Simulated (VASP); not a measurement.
A run of VASP 6.6.1 is set up as follows.

INCAR

```
PREC = Accurate
ENCUT = 520
EDIFF = 1E-6
ISMEAR = -1
SIGMA = 0.02
LREAL = Auto
LASPH = T
NELM = 100
ALGO = Fast
ISIF = 2
LWAVE = F
LCHARG = F
GGA = PE
NBANDS = 56
```

Contents of KPOINTS:

```
regular mesh
0
Gamma
  2 2 1
```

The input POSCAR:

```
B9PdN9
1.0
    7.5300000000      0.0000000000      0.0000000000
   -3.7650000000      6.5211710000      0.0000000000
    0.0000000000      0.0000000000     11.0000000000
B N Pd
9 9 1
Direct
   -0.0088155941     -0.0074689040      0.0890987273
   -0.0091404202      0.3256649764      0.0903925455
   -0.0091428828      0.6590791746      0.0904456364
    0.3239681083     -0.0074653770      0.0890636364
    0.3239671746      0.3253184129      0.0890450909
    0.3216976615      0.6577921358      0.0968456364
    0.6587425201     -0.0051412545      0.0965594545
    0.6574448087      0.3256665099      0.0903040000
    0.6587302688      0.6577763411      0.0966571818
    0.2130413639      0.1034614795      0.0870617273
    0.2124549147      0.4358142119      0.0905065455
    0.2124548072      0.7705274099      0.0905552727
    0.5460008065      0.1040504842      0.0903503636
    0.5459959139      0.4358255596      0.0903748182
    0.5464220667      0.7701694987      0.0926971818
    0.8806729316      0.1040457304      0.0904457273
    0.8797150140      0.4367976242      0.0911754545
    0.8806780527      0.7705136087      0.0905231818
    0.5445339791      0.7687226727      0.2860798182
```

Potentials or basis: VASP PAW PBE potentials, release 64 (B, N, Pd).

Run with:

```bash
$ cat potpaw_PBE.64/B/POTCAR potpaw_PBE.64/N/POTCAR potpaw_PBE.64/Pd/POTCAR > POTCAR
$ mpirun -np 1 vasp_std > vasp.out
```

Q: Predict the largest force.

A: 0.010 eV/Å.

Q: What does it give for the band gap on the k mesh?

A: 1.60 eV, direct.

Forces on the atoms (eV/Å):
```
B   -0.001  0.000 -0.003
B    0.000 -0.002 -0.001
B    0.000  0.003 -0.002
B   -0.001 -0.003 -0.002
B    0.001  0.000 -0.002
B   -0.009 -0.005  0.002
B    0.000  0.008  0.003
B   -0.001 -0.002 -0.001
B    0.008 -0.005  0.003
N   -0.001  0.000  0.001
N    0.000 -0.002 -0.001
N   -0.001  0.001 -0.001
N   -0.001  0.002  0.000
N    0.000 -0.001  0.000
N    0.001 -0.001 -0.004
N    0.001  0.001  0.000
N    0.000  0.001  0.001
N    0.001  0.001  0.000
Pd   0.003  0.003  0.007
```

Caveat: the k mesh is coarse (spacing up to 0.48 Å⁻¹), so the values aren't converged.

Run time: the PBE single point behind this (19 atoms in its input) took 2.2 min of wall time on one MPI rank of Intel Xeon 6975P-C (Granite Rapids). The host was shared with other jobs, which can slow a run.
